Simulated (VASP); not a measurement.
# TiAl18 in VASP: a series of runs

The runs below take TiAl18 through single point, with PBEsol.

Program: VASP 6.6.1. These are calculated values, not measurements. Logs are shortened: lines on timing, memory, paths and dates and some standing lists are left out, and cuts for length are marked.

## Step 1: The cell of the first run

The cell holds a slab with vacuum, 19 atoms: a = 12.150 Å, b = 5.728 Å, c = 15.864 Å, α = 90.00°, β = 90.00°, γ = 90.00°.

## Step 2: Single point, PBEsol

INCAR reads:

```
SYSTEM = TiAl18
PREC     = Accurate       ! precision mode
ENCUT    = 520            ! plane-wave cutoff, eV
EDIFF    = 1E-6           ! SCF threshold, eV
ISMEAR   = -1             ! smearing method
SIGMA    = 0.1            ! smearing width, eV
LREAL    = Auto         
LASPH    = .True.         ! aspherical terms in the spheres
NELM     = 80             ! most SCF steps
ALGO     = Normal         ! electronic algorithm
ISIF     = 2              ! what is computed and relaxed
LWAVE    = .False.        ! write WAVECAR
LCHARG   = .True.         ! write CHGCAR
GGA      = PS             ! functional
LELF     = .True.         ! ELF
LVHAR    = .True.       
NBANDS   = 48             ! bands
```

KPOINTS reads:

```
regular mesh
0
Gamma
  1 3 1
  0 0 0
```

POSCAR reads:

```
TiAl18
1.0
   12.1500000000      0.0000000000      0.0000000000
    0.0000000000      5.7275650000      0.0000000000
    0.0000000000      0.0000000000     15.8637820000
Al Ti
18 1
Direct
    0.0000000000      0.0000000000      0.0630366706
    0.3333333333      0.0000000000      0.0630366706
    0.6666666667      0.0000000000      0.0630366706
    0.0000000000      0.5000030554      0.0630366706
    0.3333333333      0.5000030554      0.0630366706
    0.6666666667      0.5000030554      0.0630366706
    0.1606584362      0.2527251982      0.1346022027
    0.4992427984      0.2938421476      0.1626724321
    0.8331604938      0.2106479804      0.1580077185
    0.1694320988      0.7441905941      0.1377477325
    0.4943703704      0.7925706648      0.1343878780
    0.8309711934      0.7126937887      0.1432193155
   -0.0009794239     -0.0201481782      0.2398923535
    0.3379259259     -0.0628190165      0.2339984248
    0.6575720165     -0.0497942843      0.2428298624
   -0.0043292181      0.4804310383      0.2356058599
    0.3131851852      0.4355603123      0.2382218818
    0.6900658436      0.4512388773      0.2488498644
    0.4947818930      0.6309138351      0.2908890200
```

Potentials or basis: VASP PAW PBE potentials, release 64 (Al, Ti_sv).

Launch:

```console
> cat potpaw_PBE.64/Al/POTCAR potpaw_PBE.64/Ti_sv/POTCAR > POTCAR
> mpirun -np 1 vasp_std > vasp.out
```

OUTCAR:

```text
SYSTEM = TiAl18
   PREC = Accurate
   ENCUT = 520
   EDIFF = 1E-6
   ISMEAR = -1
   LREAL = Auto
   LASPH = .True.
   NELM = 80
   ISIF = 2
   GGA = PS

 ion  position               nearest neighbor table
   1  0.000  0.000  0.063-   7 2.68  10 2.79   9 2.80  13 2.81   4 2.86   4 2.86  12 2.92
   2  0.333  0.000  0.063-  11 2.55  14 2.74  10 2.74   7 2.79   5 2.86   5 2.86   8 3.07
   3  0.667  0.000  0.063-  11 2.66   9 2.80   6 2.86   6 2.86  15 2.87  12 2.88   8 3.08
   4  0.000  0.500  0.063-   7 2.67  12 2.71  16 2.74  10 2.76   1 2.86   1 2.86   9 3.02
   5  0.333  0.500  0.063-  10 2.71   7 2.77  11 2.81  17 2.81   8 2.82   2 2.86   2 2.86
   6  0.667  0.500  0.063-  12 2.66   8 2.83   3 2.86   3 2.86  11 2.91  18 2.97   9 3.02
   7  0.161  0.253  0.135-   4 2.67   1 2.68  17 2.69   5 2.77   2 2.79  10 2.82  16 2.88  10 2.92
                            13 3.01  14 3.22
   8  0.499  0.294  0.163-  17 2.68  19 2.80   5 2.82   6 2.83  18 2.84  11 2.89  11 2.91  15 3.03
                            14 3.05   2 3.07   3 3.08
   9  0.833  0.211  0.158-  18 2.65  13 2.74  16 2.79   3 2.80   1 2.80  12 2.86  12 2.89  15 2.93
                             6 3.02   4 3.02
  10  0.169  0.744  0.138-   5 2.71   2 2.74   4 2.76  14 2.78   1 2.79   7 2.82   7 2.92  17 2.95
                            13 2.96  16 3.02
  11  0.494  0.793  0.134-   2 2.55  14 2.61  19 2.65   3 2.66  15 2.78   5 2.81   8 2.89   8 2.91
                             6 2.91
  12  0.831  0.713  0.143-   6 2.66   4 2.71  16 2.81  18 2.83   9 2.86   3 2.88   9 2.89   1 2.92
                            15 2.96  13 2.98
  13  0.999  0.980  0.240-   9 2.74   1 2.81  16 2.86  16 2.87  10 2.96  12 2.98   7 3.01
  14  0.338  0.937  0.234-  11 2.61   2 2.74  19 2.74  10 2.78  17 2.87  17 2.89   8 3.05   7 3.22

  15  0.658  0.950  0.243-  11 2.78  19 2.80   3 2.87  18 2.89  18 2.90   9 2.93  12 2.96   8 3.03

  16  0.996  0.480  0.236-   4 2.74   9 2.79  12 2.81  13 2.86  13 2.87   7 2.88  10 3.02
  17  0.313  0.436  0.238-  19 2.61   8 2.68   7 2.69   5 2.81  14 2.87  14 2.89  10 2.95
  18  0.690  0.451  0.249-   9 2.65  19 2.67  12 2.83   8 2.84  15 2.89  15 2.90   6 2.97
  19  0.495  0.631  0.291-  17 2.61  11 2.65  18 2.67  14 2.74  15 2.80   8 2.80

  LATTYP: Found a simple orthorhombic cell.
 ALAT       =     5.7275650000
 B/A-ratio  =     2.1213203167
 C/A-ratio  =     2.7697253545

  Lattice vectors:

 A1 = (   0.0000000000,  -5.7275650000,   0.0000000000)
 A2 = (  12.1500000000,   0.0000000000,   0.0000000000)
 A3 = (   0.0000000000,   0.0000000000,  15.8637820000)

Analysis of symmetry for initial positions (statically):
=====================================================================
 Subroutine PRICEL returns:
 Original cell was already a primitive cell.

 Routine SETGRP: Setting up the symmetry group for a
 simple orthorhombic supercell.

 Subroutine GETGRP returns: Found  1 space group operations
 (whereof  1 operations were pure point group operations)
 out of a pool of  8 trial point group operations.

The static configuration has the point symmetry C_1 .

Analysis of symmetry for dynamics (positions and initial velocities):
=====================================================================
 Subroutine PRICEL returns:
 Original cell was already a primitive cell.

 Routine SETGRP: Setting up the symmetry group for a
 simple orthorhombic supercell.

 Subroutine GETGRP returns: Found  1 space group operations
 (whereof  1 operations were pure point group operations)
 out of a pool of  8 trial point group operations.

The dynamic configuration has the point symmetry C_1 .

 Subroutine INISYM returns: Found  1 space group operations
 (whereof  1 operations are pure point group operations),
 and found     1 'primitive' translations

----------------------------------------------------------------------------------------

                                     Primitive cell

  volume of cell :    1103.9592

  direct lattice vectors                    reciprocal lattice vectors
    12.150000000  0.000000000  0.000000000     0.082304527  0.000000000  0.000000000
     0.000000000  5.727565000  0.000000000     0.000000000  0.174594265  0.000000000
     0.000000000  0.000000000 15.863782000     0.000000000  0.000000000  0.063036671

  length of vectors
    12.150000000  5.727565000 15.863782000     0.082304527  0.174594265  0.063036671

  position of ions in fractional coordinates (direct lattice)
     0.000000000  0.000000000  0.063036671
     0.333333333  0.000000000  0.063036671
     0.666666667  0.000000000  0.063036671
     0.000000000  0.500003055  0.063036671
     0.333333333  0.500003055  0.063036671
     0.666666667  0.500003055  0.063036671
[... 11 lines left out ...]
     0.690065844  0.451238877  0.248849864
     0.494781893  0.630913835  0.290889020

  ion indices of the primitive-cell ions
   primitive index   ion index
                 1           1
                 2           2
                 3           3
                 4           4
                 5           5
                 6           6
[... 11 lines left out ...]
                18          18
                19          19

----------------------------------------------------------------------------------------

 KPOINTS: regular mesh

Automatic generation of k-mesh.
 Grid dimensions read from file:
 generate k-points for:    1    3    1

 Generating k-lattice:

  Cartesian coordinates                     Fractional coordinates (reciprocal lattice)
     0.082304527  0.000000000  0.000000000     1.000000000  0.000000000  0.000000000
     0.000000000  0.058198088  0.000000000     0.000000000  0.333333333  0.000000000
     0.000000000  0.000000000  0.063036671     0.000000000  0.000000000  1.000000000

  Length of vectors
     0.082304527  0.058198088  0.063036671

  Shift w.r.t. Gamma in fractional coordinates (k-lattice)
     0.000000000  0.000000000  0.000000000

 Subroutine IBZKPT returns following result:
 ===========================================

 Found      2 irreducible k-points:

 Following reciprocal coordinates:
            Coordinates               Weight
  0.000000  0.000000  0.000000      1.000000
  0.000000  0.333333  0.000000      2.000000
   k-points           NKPTS =      2   k-points in BZ     NKDIM =      2   number of bands    NBANDS=     48
   number of dos      NEDOS =    301   number of ions     NIONS =     19
   total plane-waves  NPLWV = 518400
   dimension x,y,z NGX =    90 NGY =   48 NGZ =  120
   dimension x,y,z NGXF=   180 NGYF=   96 NGZF=  240
   ions per type =              18   1
   NGX,Y,Z   is equivalent  to a cutoff of  12.31, 13.93, 12.58 a.u.
   NGXF,Y,Z  is equivalent  to a cutoff of  24.63, 27.86, 25.15 a.u.
 SYSTEM =  TiAl18
   PREC   = accura    normal or accurate (medium, high low for compatibility)
   ISTART =      0    job   : 0-new  1-cont  2-samecut
   ICHARG =      2    charge: 1-file 2-atom 10-const
   ISPIN  =      1    spin polarized calculation?
   LNONCOLLINEAR =      F non collinear calculations
   LSORBIT =      F    spin-orbit coupling
   LASPH  =      T    aspherical Exc in radial PAW
   ENCUT  =  520.0 eV  38.22 Ry    6.18 a.u.  22.59 10.65 29.50*2*pi/ulx,y,z
   NELM   =     80;   NELMIN=  2; NELMDL= -5     # of ELM steps
   EDIFF  = 0.1E-05   stopping-criterion for ELM
   LREAL  =      T    real-space projection
   EDIFFG = 0.1E-04   stopping-criterion for IOM
   NSW    =      0    number of steps for IOM
   IBRION =     -1    ionic relax: 0-MD 1-quasi-New 2-CG
   NFREE  =      0    steps in history (QN), initial steepest desc. (CG)
   ISIF   =      2    stress and relaxation
   ISYM   =      2    0-nonsym 1-usesym 2-fastsym
   POTIM  = 0.5000    time-step for ionic-motion
   TEBEG  =    0.0;   TEEND  =   0.0 temperature during run
   PSTRESS=    0.0 pullay stress
   NELECT =      66.0000    total number of electrons
   NUPDOWN=      -1.0000    fix difference up-down
   EMIN   =  10.00;   EMAX   =-10.00  energy-range for DOS
   EFERMI =   0.00;   METHOD = LEGACY
   ISMEAR =    -1;   SIGMA  =   0.10  broadening in eV -4-tet -1-fermi 0-gaus
   EFERMI_NEDOS =   21; number of points for ismear=-14 and -15
   IALGO  =     38    algorithm
   IMIX   =      4    mixing-type and parameters
     AMIX     =   0.40;   BMIX     =  1.00
     AMIX_MAG =   1.60;   BMIX_MAG =  1.00
  volume/ion in A,a.u.               =      58.10       392.10
  Fermi-wavevector in a.u.,A,eV,Ry     =   0.640135  1.209680  5.575303  0.409773
  Thomas-Fermi vector in A             =   1.706042
   LORBIT       =      0    0 simple, 1 ext, 2 COOP (PROOUT), +10 PAW based schemes
   GGA     = PS    functional components
   LHFCALC =     F    Hartree Fock is set to
   AEXX    =    0.0000 exact exchange contribution
   IVDW    =     0    specifies the selected vdW correction
   LEPSILON=     F    determine dielectric tensor
   LRPA    =     F    only Hartree local field effects (RPA)
 non-spin polarized calculation
  energy-cutoff  :      520.00
  volume of cell :     1103.96
 maximum number of plane-waves:     29715
 NGX is ok and might be reduce to    90
   NGX = 45   NGY = 21   NGZ = 59

 number of electron      65.9999999 magnetization

 Free energy of the ion-electron system (eV)
  ---------------------------------------------------
  ext. energy  EPLUGINS =         0.00000000
  ---------------------------------------------------
  free energy    TOTEN  =       -71.32042686 eV

  energy without entropy =      -71.05215180  energy(sigma->0) =      -71.18628933

 E-fermi :  -0.5749     XC(G=0):  -4.1993

 val. band max:       -0.5824459923   @ k =   0.0000   0.0000   0.0000
 cond. band min:      -0.4432057559   @ k =   0.0000   0.3333   0.0000
 fundamental gap:      0.1392402364
 Fermi energy:        -0.5749472891

 k-point     1 :       0.0000    0.0000    0.0000
  band No.  band energies     occupation
      1     -57.6161      2.00000
      2     -34.1842      2.00000
      3     -33.9717      2.00000
      4     -33.8363      2.00000
      5     -10.0984      2.00000
      6      -9.1938      2.00000
[... 37 lines left out ...]
     44       1.4703      0.00000
     45       1.5910      0.00000

 k-point     2 :       0.0000    0.3333    0.0000
  band No.  band energies     occupation
      1     -57.6161      2.00000
      2     -34.1841      2.00000
      3     -33.9718      2.00000
      4     -33.8363      2.00000
      5      -9.6059      2.00000
      6      -8.7151      2.00000
[... 37 lines left out ...]
     44       1.6009      0.00000
     45       1.6627      0.00000
 [bands above 45 left out]

------------------------ aborting loop because EDIFF is reached ----------------------------------------

  FORCE on cell =-STRESS in cart. coord.  units (eV):
  Direction    XX          YY          ZZ          XY          YZ          ZX
  --------------------------------------------------------------------------------------
  -------------------------------------------------------------------------------------
  Total       -8.8808424    -12.3762195      0.1673459     -0.6866542      0.0883698      1.1043644
  in kB      -12.8887770    -17.9616218      0.2428693     -0.9965420      0.1282512      1.6027654
  external PRESSURE =     -10.2025098 kB  Pullay stress =       0.0000000 kB

 VOLUME and BASIS-vectors are now :
 -----------------------------------------------------------------------------
  energy-cutoff  :      520.00
  volume of cell :     1103.96
      direct lattice vectors                 reciprocal lattice vectors
    12.150000000  0.000000000  0.000000000     0.082304527  0.000000000  0.000000000
     0.000000000  5.727565000  0.000000000     0.000000000  0.174594265  0.000000000
     0.000000000  0.000000000 15.863782000     0.000000000  0.000000000  0.063036671

 POSITION                                       TOTAL-FORCE (eV/Angst)
 -----------------------------------------------------------------------------------
      0.00000      0.00000      1.00000        -0.290109     -0.189345     -0.073433
      4.05000      0.00000      1.00000        -0.347692      0.664801     -0.260932
      8.10000      0.00000      1.00000         0.154295      0.363445      0.200378
      0.00000      2.86380      1.00000        -0.248960      0.102329     -0.226017
      4.05000      2.86380      1.00000         0.105113     -0.229996     -0.161989
      8.10000      2.86380      1.00000        -0.174021     -0.307243      0.160316
[... 11 lines left out ...]
      8.38430      2.58450      3.94770        -0.043331      0.059295     -0.219039
      6.01160      3.61360      4.61460         0.314433      0.096832     -0.133276
 -----------------------------------------------------------------------------------
    total drift:                                0.003541     -0.015477     -0.021102

  FREE ENERGIE OF THE ION-ELECTRON SYSTEM (eV)
  ---------------------------------------------------
  free  energy   TOTEN  =       -71.3204268610 eV

  energy  without entropy=      -71.0521518030  energy(sigma->0) =      -71.18628933
```

Run time: 7.3 min. Hardware: 1 thread of Intel Xeon Platinum 8375C at 2.90GHz (Ice Lake), shared host; peak memory 0.92 GiB.

What came out:

- Free energy: -71.3204 eV
- Largest force: 0.862 eV/Å
- Band gap on the k mesh: zero (band 33 reaches -0.44 eV, above the bottom of band 34 at -1.10 eV)

Forces in eV/Å, atoms in the order of the input:
```
Al  -0.290 -0.189 -0.073
Al  -0.348  0.665 -0.261
Al   0.154  0.363  0.200
Al  -0.249  0.102 -0.226
Al   0.105 -0.230 -0.162
Al  -0.174 -0.307  0.160
Al   0.254 -0.323  0.291
Al   0.284 -0.049 -0.183
Al  -0.131 -0.104 -0.285
Al  -0.395 -0.056  0.273
Al   0.733 -0.449 -0.074
Al   0.152  0.285  0.262
Al   0.254 -0.275 -0.135
Al  -0.370  0.145  0.466
Al   0.068 -0.023 -0.127
Al   0.217  0.230  0.181
Al  -0.535  0.059  0.047
Al  -0.043  0.059 -0.219
Ti   0.314  0.097 -0.133
```

Caveat: the k points lie up to 0.52 Å⁻¹ apart; the PAW data sets were made with another functional, which shifts forces and pressure a little.

## Step 3: Single point, PBEsol

INCAR reads:

```
PREC = Accurate
ENCUT = 520
EDIFF = 1E-6
ISMEAR = -1
SIGMA = 0.1
LREAL = Auto
LASPH = T
NELM = 100
ALGO = Normal
ISIF = 2
LWAVE = F
LCHARG = F
GGA = PS
NBANDS = 48
```

KPOINTS reads:

```
Automatic mesh
0
Gamma
  1 3 1
```

POSCAR reads:

```
TiAl18
1.0
   12.1500000000      0.0000000000      0.0000000000
    0.0000000000      5.7275650000      0.0000000000
    0.0000000000      0.0000000000     15.8637820000
Al Ti
18 1
Direct
    0.0000000000      0.0000000000      0.0630366706
    0.3333333333      0.0000000000      0.0630366706
    0.6666666667      0.0000000000      0.0630366706
    0.0000000000      0.5000030554      0.0630366706
    0.3333333333      0.5000030554      0.0630366706
    0.6666666667      0.5000030554      0.0630366706
    0.1705102881      0.2074878242      0.1457912117
    0.4952263374      0.2708655423      0.1615251647
    0.8380411523      0.2215426625      0.1476697045
    0.1613497942      0.7173205367      0.1486845949
    0.5011111111      0.7542821426      0.1300950807
    0.8428230453      0.7346577472      0.1567343777
    0.0159012346     -0.0258224918      0.2396086885
    0.3217613169     -0.0452024551      0.2483518747
    0.6649218107     -0.0351982038      0.2400058195
    0.0132427984      0.4817928736      0.2426974854
    0.2965514403      0.4714743525      0.2506148912
    0.6928395062      0.4703918681      0.2342694825
    0.4951522634      0.6361691225      0.2876363278
```

Potentials or basis: VASP PAW PBE potentials, release 64 (Al, Ti_sv).

Launch:

```console
> cat potpaw_PBE.64/Al/POTCAR potpaw_PBE.64/Ti_sv/POTCAR > POTCAR
> mpirun -np 1 vasp_std > vasp.out
```

Wall time 6.7 min (1 thread of Intel Xeon Platinum 8375C at 2.90GHz (Ice Lake), shared host); peak memory 0.92 GiB.

It converged, with:

* Free energy: -71.2845 eV
* Largest force: 0.586 eV/Å
* Band gap on the k mesh: zero (band 33 reaches -0.48 eV, above the bottom of band 34 at -1.15 eV)

Forces on the atoms (eV/Å):
```
Al   0.049 -0.344 -0.129
Al   0.100  0.037  0.270
Al   0.198  0.232  0.163
Al  -0.104  0.033  0.153
Al  -0.152 -0.136  0.272
Al   0.329 -0.164 -0.102
Al  -0.120  0.426  0.043
Al   0.001 -0.065  0.161
Al   0.020  0.222  0.208
Al   0.395  0.051 -0.429
Al  -0.163  0.468  0.082
Al  -0.023 -0.075 -0.248
Al  -0.373  0.059  0.232
Al   0.390  0.033 -0.384
Al  -0.180 -0.140 -0.130
Al  -0.186 -0.209 -0.135
Al   0.054 -0.350 -0.263
Al  -0.386 -0.083  0.402
Ti   0.150  0.005 -0.167
```

Levels at points of the mesh, in eV from the Fermi level:
```
           k point  band 31  band 32  band 33  band 34  band 35  band 36
(0.00, 0.00, 0.00)    -1.03    -0.84    -0.76    -0.57    -0.10     0.49
```

Caveat: the k points lie up to 0.52 Å⁻¹ apart; the PAW data sets were made with another functional, which shifts forces and pressure a little.

(Part 1 of 2 ends here.)
